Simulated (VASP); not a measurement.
These are r2SCAN meta-GGA, VASP's PBE PAW potentials (set 64) (plane waves; VASP) values and carry that method's errors.

VASP input:

File POSCAR:
```
K2S
1
    0.0000000000     3.7775815285     3.7775815285
    3.7775815285     0.0000000000     3.7775815285
    3.7775815285     3.7775815285     0.0000000000
K S
2 1
Direct
  0.2500000000   0.2500000000   0.2500000000
  0.7500000000   0.7500000000   0.7500000000
  0.0000000000   0.0000000000   0.0000000000
```

File KPOINTS:
```
Automatic mesh
0
Gamma
5 5 5
0 0 0
```

**INCAR**
```
SYSTEM = K2S
PREC = Accurate
ENCUT = 520
EDIFF = 1E-7
NELM = 100
ALGO = Normal
LREAL = .FALSE.
LASPH = .TRUE.
ISMEAR = 0
SIGMA = 0.05
METAGGA = R2SCAN
LMIXTAU = .TRUE.
LWAVE = .FALSE.
LCHARG = .FALSE.
ISIF = 2
```

POTCAR, in this order: K_sv S (PBE.64 set). Program: vasp_std.

What VASP printed:

### OSZICAR
```
       N       E                     dE             d eps       ncg     rms          rms(c)
DAV:   1     0.140172817872E+03    0.14017E+03   -0.11451E+04   320   0.132E+03
DAV:   2    -0.175338399466E+02   -0.15771E+03   -0.15456E+03   376   0.352E+02
DAV:   3    -0.305770508168E+02   -0.13043E+02   -0.13018E+02   624   0.756E+01
DAV:   4    -0.308919505128E+02   -0.31490E+00   -0.31478E+00   456   0.115E+01
DAV:   5    -0.309084209457E+02   -0.16470E-01   -0.16470E-01   552   0.170E+00    0.524E+00
DAV:   6    -0.253727185444E+02    0.55357E+01   -0.50431E+00   488   0.189E+01    0.384E+00
DAV:   7    -0.231749309158E+02    0.21978E+01   -0.11451E+00   400   0.820E+00    0.286E+00
DAV:   8    -0.237435404552E+02   -0.56861E+00   -0.69435E-01   328   0.666E+00    0.215E+00
DAV:   9    -0.236667363741E+02    0.76804E-01   -0.48378E-01   328   0.613E+00    0.650E-01
DAV:  10    -0.237562301905E+02   -0.89494E-01   -0.34692E-01   320   0.509E+00    0.775E-01
DAV:  11    -0.237596801639E+02   -0.34500E-02   -0.20430E-01   320   0.337E+00    0.478E-01
DAV:  12    -0.238229717098E+02   -0.63292E-01   -0.13194E-01   320   0.412E+00    0.759E-01
DAV:  13    -0.237568915022E+02    0.66080E-01   -0.28994E-01   320   0.420E+00    0.195E-01
DAV:  14    -0.237903309355E+02   -0.33439E-01   -0.21207E-02   320   0.145E+00    0.546E-02
DAV:  15    -0.237903073142E+02    0.23621E-04   -0.33222E-04   464   0.203E-01    0.498E-02
DAV:  16    -0.237911960832E+02   -0.88877E-03   -0.56134E-03   320   0.701E-01    0.563E-02
DAV:  17    -0.237928911203E+02   -0.16950E-02   -0.12976E-03   336   0.458E-01    0.498E-02
DAV:  18    -0.237923769642E+02    0.51416E-03   -0.45559E-04   336   0.256E-01    0.355E-02
DAV:  19    -0.237923790449E+02   -0.20807E-05   -0.12129E-05   544   0.233E-02    0.330E-02
DAV:  20    -0.237924900045E+02   -0.11096E-03   -0.88703E-06   352   0.297E-02    0.375E-02
DAV:  21    -0.237924897898E+02    0.21475E-06   -0.17993E-07   376   0.350E-03    0.380E-02
DAV:  22    -0.237924857264E+02    0.40634E-05   -0.23608E-06   352   0.135E-02    0.431E-02
DAV:  23    -0.237927672876E+02   -0.28156E-03   -0.54879E-05   352   0.736E-02    0.682E-02
DAV:  24    -0.237929185023E+02   -0.15121E-03   -0.17921E-05   352   0.455E-02    0.722E-02
DAV:  25    -0.237930628029E+02   -0.14430E-03   -0.14564E-04   352   0.926E-02    0.366E-02
DAV:  26    -0.237930821559E+02   -0.19353E-04   -0.21370E-05   352   0.448E-02    0.174E-02
DAV:  27    -0.237930772604E+02    0.48955E-05   -0.44110E-06   352   0.223E-02    0.387E-03
DAV:  28    -0.237930772024E+02    0.57998E-07   -0.13124E-06   352   0.139E-02    0.252E-03
DAV:  29    -0.237930772911E+02   -0.88707E-07   -0.51264E-07   272   0.672E-03
   1 F= -.23793077E+02 E0= -.23793077E+02  d E =-.255299E-18
```

**OUTCAR**
```
------------------------ aborting loop because EDIFF is reached ----------------------------------------
  FORCE on cell =-STRESS in cart. coord.  units (eV):
  Direction    XX          YY          ZZ          XY          YZ          ZX
  --------------------------------------------------------------------------------------
  Total       -0.7104923     -0.7104923     -0.7104923      0.0000000      0.0000000      0.0000000
  in kB      -10.5584074    -10.5584074    -10.5584074      0.0000000      0.0000000      0.0000000
  external PRESSURE =     -10.5584074 kB  Pullay stress =       0.0000000 kB
  volume of cell :      107.81
      direct lattice vectors                 reciprocal lattice vectors
     0.000000000  3.777581528  3.777581528    -0.132359817  0.132359817  0.132359817
     3.777581528  0.000000000  3.777581528     0.132359817 -0.132359817  0.132359817
     3.777581528  3.777581528  0.000000000     0.132359817  0.132359817 -0.132359817
 POSITION                                       TOTAL-FORCE (eV/Angst)
 -----------------------------------------------------------------------------------
      1.88879      1.88879      1.88879        -0.000000      0.000000      0.000000
      5.66637      5.66637      5.66637        -0.000000     -0.000000     -0.000000
      0.00000      0.00000      0.00000         0.000000     -0.000000      0.000000
 -----------------------------------------------------------------------------------
    total drift:                               -0.000000     -0.000000      0.000000
  FREE ENERGIE OF THE ION-ELECTRON SYSTEM (eV)
  ---------------------------------------------------
  free  energy   TOTEN  =       -23.7930772911 eV

  energy  without entropy=      -23.7930772911  energy(sigma->0) =      -23.79307729
```
(Selected blocks of OUTCAR.)

The compound is K2S in the antifluorite structure. This cell is one point of a volume scan, at 1.06 of the reference volume.
